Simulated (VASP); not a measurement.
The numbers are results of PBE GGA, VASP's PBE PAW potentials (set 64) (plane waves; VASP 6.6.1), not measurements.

The input files of a VASP run:

File POSCAR:
```
Sn
1.0
  0.0000000000   3.3262222738   3.3262222738
  3.3262222738   0.0000000000   3.3262222738
  3.3262222738   3.3262222738   0.0000000000
Sn
2
Direct
  0.0000000000   0.0000000000   0.0000000000
  0.2500000000   0.2500000000   0.2500000000
```

INCAR:
```
SYSTEM = Sn
PREC = Accurate
ENCUT = 480
EDIFF = 1E-7
NELM = 100
ALGO = Normal
LREAL = .FALSE.
LASPH = .TRUE.
ISMEAR = 1
SIGMA = 0.1
GGA = PE
LMAXMIX = 4
LWAVE = .FALSE.
LCHARG = .FALSE.
ISIF = 3
IBRION = 2
NSW = 40
EDIFFG = -0.01
PSTRESS = 100
```

**KPOINTS**
```
K-points
0
gamma
  10 10 10
```

POTCAR, in this order: Sn_d (PBE.64 set). Program: vasp_std.

The run wrote:

File OUTCAR:
```
 ion  position               nearest neighbor table
   1  0.000  0.000  0.000-   2 2.88   2 2.88   2 2.88   2 2.88
   2  0.250  0.250  0.250-   1 2.88   1 2.88   1 2.88   1 2.88
  LATTYP: Found a face centered cubic cell.
 ALAT       =     6.6524445476
 Subroutine PRICEL returns:
 Original cell was already a primitive cell.
 Subroutine GETGRP returns: Found 48 space group operations
The static configuration has the point symmetry T_d .
 The point group associated with its full space group is O_h .
The dynamic configuration has the point symmetry T_d .
 Subroutine INISYM returns: Found 48 space group operations
 Subroutine IBZKPT returns following result:
 Found     47 irreducible k-points:

 Following reciprocal coordinates:
            Coordinates               Weight
  0.000000  0.000000  0.000000      1.000000
  0.100000  0.000000  0.000000      8.000000
  0.200000  0.000000  0.000000      8.000000
  0.300000  0.000000  0.000000      8.000000
  0.400000  0.000000  0.000000      8.000000
  0.500000  0.000000  0.000000      4.000000
  0.100000  0.100000  0.000000      6.000000
  0.200000  0.100000  0.000000     24.000000
  0.300000  0.100000  0.000000     24.000000
  0.400000  0.100000  0.000000     24.000000
  0.500000  0.100000  0.000000     24.000000
 -0.400000  0.100000  0.000000     24.000000
 -0.300000  0.100000  0.000000     24.000000
 -0.200000  0.100000  0.000000     24.000000
 -0.100000  0.100000  0.000000     12.000000
  0.200000  0.200000  0.000000      6.000000
  0.300000  0.200000  0.000000     24.000000
  0.400000  0.200000  0.000000     24.000000
  0.500000  0.200000  0.000000     24.000000
 -0.400000  0.200000  0.000000     24.000000
 -0.300000  0.200000  0.000000     24.000000
 -0.200000  0.200000  0.000000     12.000000
  0.300000  0.300000  0.000000      6.000000
...
```

### OSZICAR
```
       N       E                     dE             d eps       ncg     rms          rms(c)
DAV:   1     0.199926403900E+03    0.19993E+03   -0.14446E+04  1694   0.204E+03
DAV:   2     0.109649979031E+02   -0.18896E+03   -0.18685E+03  1692   0.419E+02
DAV:   3    -0.712104495797E+01   -0.18086E+02   -0.17967E+02  1886   0.141E+02
DAV:   4    -0.771054674667E+01   -0.58950E+00   -0.58842E+00  1894   0.279E+01
DAV:   5    -0.773432818013E+01   -0.23781E-01   -0.23780E-01  2296   0.516E+00    0.290E+00
DAV:   6    -0.770342031337E+01    0.30908E-01   -0.27660E-02  2040   0.235E+00    0.170E+00
DAV:   7    -0.768853073062E+01    0.14890E-01   -0.43287E-02  1800   0.242E+00    0.163E-01
DAV:   8    -0.769015720730E+01   -0.16265E-02   -0.50134E-03  1804   0.918E-01    0.586E-02
DAV:   9    -0.769060161756E+01   -0.44441E-03   -0.64061E-04  2086   0.157E-01    0.155E-02
DAV:  10    -0.769061645222E+01   -0.14835E-04   -0.38836E-05  1966   0.629E-02    0.560E-03
DAV:  11    -0.769062126993E+01   -0.48177E-05   -0.86396E-06  1754   0.178E-02    0.144E-03
DAV:  12    -0.769062143690E+01   -0.16697E-06   -0.17962E-07  1452   0.338E-03    0.510E-04
DAV:  13    -0.769062139415E+01    0.42757E-07   -0.51745E-08  1304   0.176E-03
   1 F= -.30968094E+01 E0= -.30966017E+01  d E =-.309681E+01
       N       E                     dE             d eps       ncg     rms          rms(c)
DAV:   1    -0.505370469023E+02   -0.42846E+02   -0.62904E+02  2134   0.302E+02    0.413E+01
DAV:   2    -0.104460596289E+02    0.40091E+02   -0.11794E+02  1802   0.329E+02    0.128E+01
DAV:   3    -0.688209240198E+01    0.35640E+01   -0.10725E+01  2200   0.443E+01    0.487E+00
DAV:   4    -0.626961760354E+01    0.61247E+00   -0.15126E+00  2542   0.137E+01    0.104E+00
DAV:   5    -0.626016280567E+01    0.94548E-02   -0.78156E-02  2012   0.417E+00    0.458E-01
DAV:   6    -0.626223786010E+01   -0.20751E-02   -0.16019E-02  2210   0.194E+00    0.107E-01
DAV:   7    -0.626214064927E+01    0.97211E-04   -0.11566E-03  2088   0.650E-01    0.256E-02
DAV:   8    -0.626218376751E+01   -0.43118E-04   -0.13635E-04  2084   0.931E-02    0.202E-02
DAV:   9    -0.626218821416E+01   -0.44467E-05   -0.92647E-06  1868   0.336E-02    0.797E-03
DAV:  10    -0.626219013445E+01   -0.19203E-05   -0.31211E-06  2156   0.230E-02    0.245E-03
DAV:  11    -0.626218882253E+01    0.13119E-05   -0.12690E-06  2172   0.189E-02    0.560E-04
DAV:  12    -0.626218879696E+01    0.25574E-07   -0.20530E-08   876   0.186E-03
   2 F= -.30286405E+01 E0= -.30286078E+01  d E =0.681689E-01
       N       E                     dE             d eps       ncg     rms          rms(c)
DAV:   1    -0.161866004168E+02   -0.99244E+01   -0.23802E+02  1848   0.348E+02    0.156E+01
DAV:   2    -0.942428434606E+01    0.67623E+01   -0.11957E+01  2130   0.617E+01    0.740E+00
DAV:   3    -0.748173596626E+01    0.19425E+01   -0.65807E+00  2210   0.416E+01    0.108E+00
DAV:   4    -0.741053749263E+01    0.71198E-01   -0.52996E-01  2158   0.107E+01    0.512E-01
DAV:   5    -0.739674757865E+01    0.13790E-01   -0.25738E-02  2582   0.218E+00    0.227E-01
DAV:   6    -0.739480234765E+01    0.19452E-02   -0.26980E-03  2400   0.546E-01    0.748E-02
DAV:   7    -0.739463606972E+01    0.16628E-03   -0.70938E-04  2112   0.416E-01    0.220E-02
DAV:   8    -0.739465441845E+01   -0.18349E-04   -0.73469E-05  1792   0.990E-02    0.630E-03
DAV:   9    -0.739465535176E+01   -0.93331E-06   -0.80022E-06  2188   0.394E-02    0.319E-03
DAV:  10    -0.739465599653E+01   -0.64477E-06   -0.37001E-07  1538   0.566E-03    0.662E-04
DAV:  11    -0.739465549319E+01    0.50334E-06   -0.45210E-08   970   0.279E-03    0.233E-04
DAV:  12    -0.739465551241E+01   -0.19222E-07   -0.17732E-08   850   0.206E-03
   3 F= -.35365856E+01 E0= -.35366005E+01  d E =-.439776E+00
       N       E                     dE             d eps       ncg     rms          rms(c)
DAV:   1    -0.738398661638E+01    0.10669E-01   -0.13327E-01  1858   0.655E+00    0.423E-01
DAV:   2    -0.737899472793E+01    0.49919E-02   -0.87409E-03  2164   0.171E+00    0.189E-01
DAV:   3    -0.737784445990E+01    0.11503E-02   -0.34273E-03  2198   0.102E+00    0.289E-02
DAV:   4    -0.737780125639E+01    0.43204E-04   -0.16445E-04  1986   0.171E-01    0.656E-03
DAV:   5    -0.737780032376E+01    0.93263E-06   -0.66289E-06  2250   0.339E-02    0.311E-03
DAV:   6    -0.737780117152E+01   -0.84776E-06   -0.92778E-07  1748   0.105E-02    0.121E-03
DAV:   7    -0.737780163755E+01   -0.46603E-06   -0.10402E-07  1138   0.424E-03    0.265E-04
DAV:   8    -0.737780167852E+01   -0.40970E-07   -0.21290E-08   964   0.122E-03
   4 F= -.35370474E+01 E0= -.35370631E+01  d E =-.440238E+00
       N       E                     dE             d eps       ncg     rms          rms(c)
DAV:   1    -0.736773519951E+01    0.10066E-01   -0.89782E-02  1862   0.539E+00    0.347E-01
DAV:   2    -0.736437064012E+01    0.33646E-02   -0.58776E-03  2162   0.141E+00    0.155E-01
DAV:   3    -0.736359609397E+01    0.77455E-03   -0.23105E-03  2200   0.839E-01    0.237E-02
DAV:   4    -0.736356938554E+01    0.26708E-04   -0.11162E-04  2010   0.141E-01    0.539E-03
DAV:   5    -0.736356902336E+01    0.36218E-06   -0.43634E-06  2226   0.280E-02    0.254E-03
DAV:   6    -0.736356982813E+01   -0.80477E-06   -0.63830E-07  1718   0.858E-03    0.943E-04
DAV:   7    -0.736357019127E+01   -0.36315E-06   -0.67956E-08   948   0.364E-03    0.232E-04
DAV:   8    -0.736357024602E+01   -0.54748E-07   -0.15918E-08   918   0.111E-03
   5 F= -.35369703E+01 E0= -.35369893E+01  d E =-.440161E+00
       N       E                     dE             d eps       ncg     rms          rms(c)
DAV:   1    -0.739035076425E+01   -0.26781E-01   -0.16559E-01  1856   0.739E+00    0.467E-01
DAV:   2    -0.738427618122E+01    0.60746E-02   -0.10599E-02  2164   0.189E+00    0.210E-01
DAV:   3    -0.738283379012E+01    0.14424E-02   -0.42968E-03  2202   0.114E+00    0.317E-02
DAV:   4    -0.738274365136E+01    0.90139E-04   -0.21138E-04  2050   0.197E-01    0.760E-03
DAV:   5    -0.738273751679E+01    0.61346E-05   -0.83309E-06  2188   0.410E-02    0.346E-03
DAV:   6    -0.738273511718E+01    0.23996E-05   -0.12587E-06  1758   0.120E-02    0.117E-03
DAV:   7    -0.738273467220E+01    0.44498E-06   -0.13612E-07  1228   0.519E-03    0.291E-04
DAV:   8    -0.738273470060E+01   -0.28398E-07   -0.23448E-08   974   0.128E-03
   6 F= -.35369763E+01 E0= -.35369914E+01  d E =-.598589E-05
       N       E                     dE             d eps       ncg     rms          rms(c)
DAV:   1    -0.737517044080E+01    0.75642E-02   -0.40671E-02  1856   0.363E+00    0.233E-01
DAV:   2    -0.737364728414E+01    0.15232E-02   -0.26527E-03  2164   0.945E-01    0.104E-01
DAV:   3    -0.737329807295E+01    0.34921E-03   -0.10474E-03  2202   0.565E-01    0.159E-02
DAV:   4    -0.737328892200E+01    0.91510E-05   -0.50581E-05  2002   0.953E-02    0.365E-03
DAV:   5    -0.737328910781E+01   -0.18581E-06   -0.20016E-06  2208   0.190E-02    0.171E-03
DAV:   6    -0.737328972531E+01   -0.61750E-06   -0.27908E-07  1364   0.581E-03    0.649E-04
DAV:   7    -0.737328997103E+01   -0.24572E-06   -0.31254E-08   852   0.246E-03    0.154E-04
DAV:   8    -0.737329000773E+01   -0.36699E-07   -0.91667E-09   878   0.101E-03
   7 F= -.35370675E+01 E0= -.35370840E+01  d E =-.972579E-04
```

**OUTCAR**
```
------------------------ aborting loop because EDIFF is reached ----------------------------------------
  FORCE on cell =-STRESS in cart. coord.  units (eV):
  Direction    XX          YY          ZZ          XY          YZ          ZX
  --------------------------------------------------------------------------------------
  Total        3.8370762      3.8370762      3.8370762     -0.0000000      0.0000000     -0.0000000
  in kB      100.0222535    100.0222535    100.0222535     -0.0000000      0.0000000     -0.0000000
  external PRESSURE =       0.0222535 kB  Pullay stress =     100.0000000 kB
  volume of cell :       61.46
      direct lattice vectors                 reciprocal lattice vectors
     0.000000000  3.132286347  3.132286347    -0.159627807  0.159627807  0.159627807
     3.132286347  0.000000000  3.132286347     0.159627807 -0.159627807  0.159627807
     3.132286347  3.132286347  0.000000000     0.159627807  0.159627807 -0.159627807
 POSITION                                       TOTAL-FORCE (eV/Angst)
 -----------------------------------------------------------------------------------
      0.00000      0.00000      0.00000         0.000000      0.000000      0.000000
      1.56614      1.56614      1.56614        -0.000000     -0.000000     -0.000000
 -----------------------------------------------------------------------------------
    total drift:                                0.000000      0.000000      0.000000
  FREE ENERGIE OF THE ION-ELECTRON SYSTEM (eV)
  ---------------------------------------------------
  free  energy   TOTEN  =        -7.3732900077 eV

  energy  without entropy=       -7.3733395339  energy(sigma->0) =       -7.37330652
  enthalpy is  TOTEN    =        -3.5370675296 eV   P V=        3.8362224782

 reached required accuracy - stopping structural energy minimisation
```
(Selected blocks of OUTCAR.)

File CONTCAR:
```
Sn
   1.00000000000000
     0.0000000000000000    3.1322863470342099    3.1322863470342099
     3.1322863470342099    0.0000000000000000    3.1322863470342099
     3.1322863470342099    3.1322863470342099    0.0000000000000000
  Sn
     2
Direct
     0.0000000000000000    0.0000000000000000    0.0000000000000000
     0.2500000000000000    0.2500000000000000    0.2500000000000000
```

Energy and stress use the plane-wave basis of the starting cell.

The compound is Sn in the diamond structure, grey tin, stable below 13 °C at ambient pressure. This run relaxes it under an external pressure of 10 GPa, where real tin takes denser structures, so the compressed cell is hypothetical. Symmetry was kept, so distortions that lower it aren't found.
